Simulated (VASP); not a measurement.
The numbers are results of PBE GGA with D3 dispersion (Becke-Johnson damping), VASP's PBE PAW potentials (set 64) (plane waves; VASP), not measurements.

VASP input:

KPOINTS:
```
k-points along high-symmetry lines
15
Line-mode
Reciprocal
  0.000000   0.000000   0.000000 ! GAMMA
  0.500000  -0.500000   0.500000 ! H

  0.500000  -0.500000   0.500000 ! H
  0.000000  -0.000000   0.500000 ! N

  0.000000  -0.000000   0.500000 ! N
  0.000000   0.000000   0.000000 ! GAMMA

  0.000000   0.000000   0.000000 ! GAMMA
  0.250000   0.250000   0.250000 ! P

  0.250000   0.250000   0.250000 ! P
  0.500000  -0.500000   0.500000 ! H

  0.250000   0.250000   0.250000 ! P
  0.000000  -0.000000   0.500000 ! N
```

INCAR:
```
ALGO = Normal
EDIFF = 1E-7
ENCUT = 520
GGA = PE
ICHARG = 11
ISMEAR = 0
IVDW = 12
LASPH = .TRUE.
LCHARG = .FALSE.
LMAXMIX = 6
LORBIT = 11
LREAL = .FALSE.
LWAVE = .FALSE.
NELM = 100
PREC = Accurate
SIGMA = 0.05
SYSTEM = Ta
```

File POSCAR:
```
Ta
2.84720
 -0.5773502558   0.5773502558   0.5773502558
  0.5773502558  -0.5773502558   0.5773502558
  0.5773502558   0.5773502558  -0.5773502558
Ta
1
Direct
  0.0000000000   0.0000000000   0.0000000000
```

POTCAR, in this order: Ta_pv (PBE.64 set). Program: vasp_std. Read from the step before: CHGCAR.

Output of the run:

File OSZICAR:
```
       N       E                     dE             d eps       ncg     rms          rms(c)
DAV:   1     0.491783961211E+02    0.49178E+02   -0.66840E+03  1620   0.117E+03
DAV:   2    -0.118251562293E+02   -0.61004E+02   -0.60230E+02  2073   0.252E+02
DAV:   3    -0.124627137122E+02   -0.63756E+00   -0.60272E+00  2071   0.261E+01
DAV:   4    -0.124686103095E+02   -0.58966E-02   -0.57283E-02  1859   0.155E+00
DAV:   5    -0.124686710075E+02   -0.60698E-04   -0.60466E-04  1948   0.118E-01
DAV:   6    -0.124686724784E+02   -0.14709E-05   -0.14703E-05  2041   0.108E-02
DAV:   7    -0.124686725166E+02   -0.38229E-07   -0.39069E-07  1764   0.120E-03
   1 F= -.13140526E+02 E0= -.13137927E+02  d E =-.519655E-02
```

File OUTCAR:
```
 val. band max:        6.2915431317   @ k =   0.0000   0.0000   0.0357

 cond. band min:       6.3123286300   @ k =   0.0357  -0.0357   0.0357



 k-point     1 :       0.0000    0.0000    0.0000
  band No.  band energies     occupation
      1     -27.4234      2.00000
      2     -27.4234      2.00000
      3     -27.4234      2.00000
      4      -2.3712      2.00000
      5       6.3302      0.29872
      6       6.3302      0.29871
      7       6.3302      0.29871
      8       9.6524      0.00000
      9       9.6524      0.00000

 k-point     2 :       0.0357   -0.0357    0.0357
  band No.  band energies     occupation
      1     -27.4469      2.00000
      2     -27.4337      2.00000
      3     -27.4337      2.00000
      4      -2.2544      2.00000
      5       6.3123      0.59448
      6       6.3123      0.59447
      7       6.3851      0.00957
      8       9.4509      0.00000
      9       9.7196      0.00000

 k-point     3 :       0.0714   -0.0714    0.0714
  band No.  band energies     occupation
      1     -27.5138      2.00000
      2     -27.4642      2.00000
      3     -27.4642      2.00000
      4      -1.9115      2.00000
      5       6.2705      1.48436
      6       6.2705      1.48435
      7       6.5489      0.00000
      8       8.9021      0.00000
      9       9.9130      0.00000

 k-point     4 :       0.1071   -0.1071    0.1071
  band No.  band energies     occupation
      1     -27.6147      2.00000
      2     -27.5135      2.00000
      3     -27.5135      2.00000
      4      -1.3647      2.00000
      5       6.2355      1.89936
      6       6.2355      1.89936
      7       6.8191      0.00000
      8       8.1273      0.00000
      9      10.2037      0.00000

 k-point     5 :       0.1429   -0.1429    0.1429
  band No.  band energies     occupation
      1     -27.7362      2.00000
      2     -27.5794      2.00000
      3     -27.5794      2.00000
      4      -0.6503      2.00000
...
```

The density is held fixed in this step, so its total energy and stress have no physical meaning. Ta is a metal: the printed band edges are only the levels next to the Fermi level and mark no gap. That Fermi level and the occupations come from the k-points on the path alone, not from a full mesh. Unless said otherwise, spin-orbit coupling is left out, though it shifts the bands of the heavy elements here.

The compound is Ta in the bcc structure. It was relaxed first.
